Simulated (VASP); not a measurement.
# CS: screened Coulomb integrals of an active space by constrained RPA, by functional

CS, molecule in box, 2 atoms in the cell.

| Functional | Screened Coulomb integral, mean over all pairs of target states (eV) | Bare Coulomb integral, mean over all pairs (eV) |
|---|---|---|
| PBE | 8.51 | 11.12 |
| LDA | 8.50 | 11.14 |
| r2SCAN | 8.74 | 11.17 |
| PBE0 | 8.66 | 10.87 |

Limits: bands 6 and 7 have equal energies, and equal levels are mixed arbitrarily, so single integrals with them aren't fixed.

## Input of the first row

INCAR.step1:
```
SYSTEM = CS
ENCUT = 420 ; PREC = Accurate
ISMEAR = -1 ; SIGMA = 0.02
LASPH = .TRUE. ; EDIFF = 1E-7
GGA = PE ; ALGO = Normal
NELM = 150 ; LWAVE = .TRUE.
LCHARG = .FALSE.
```

INCAR.step2, as INCAR.step1 but for:
```
- NELM = 150
+ NELM = 40
+ NELMIN = 12
+ NBANDS = 261
+ LOPTICS = .TRUE.
```

INCAR.step3:
```
SYSTEM = CS
ENCUT = 420 ; PREC = Accurate
ISMEAR = -1 ; SIGMA = 0.02
LASPH = .TRUE. ; GGA = PE
ALGO = CRPA ; NBANDS = 264
ENCUTGW = 80 ; PRECFOCK = Fast
LOCALIZED_BASIS = BLOCH ; LWAVE = .FALSE.
LCHARG = .FALSE. ; NCRPA_BANDS = 5 6 7
NTARGET_STATES = 5 6 7
```

KPOINTS:
```
k-points
0
Gamma
  1 1 1
```

POSCAR:
```
CS
1.0
    9.0000000000      0.0000000000      0.0000000000
    0.0000000000      9.0000000000      0.0000000000
    0.0000000000      0.0000000000     10.5300000000
C S
1 1
Direct
    0.5000000000      0.5000000000      0.4271158100
    0.5000000000      0.5000000000      0.5728841900
```

Commands (each step's output is kept before the next begins):
```
cat potpaw_PBE.64/C_GW/POTCAR potpaw_PBE.64/S_GW/POTCAR > POTCAR
cp INCAR.step1 INCAR
mpirun -np 8 vasp_std > vasp.out
cp INCAR.step2 INCAR
mpirun -np 8 vasp_std > vasp.out
cp INCAR.step3 INCAR
mpirun -np 8 vasp_std > vasp.out
```

Changes of the last row against the first:
```
(all steps)
+ LHFCALC = True
+ AEXX = 0.25
```

VASP 6.6.1 took 34 s on 8 cores (Intel Xeon Platinum 8488C (Sapphire Rapids)), a shared host.
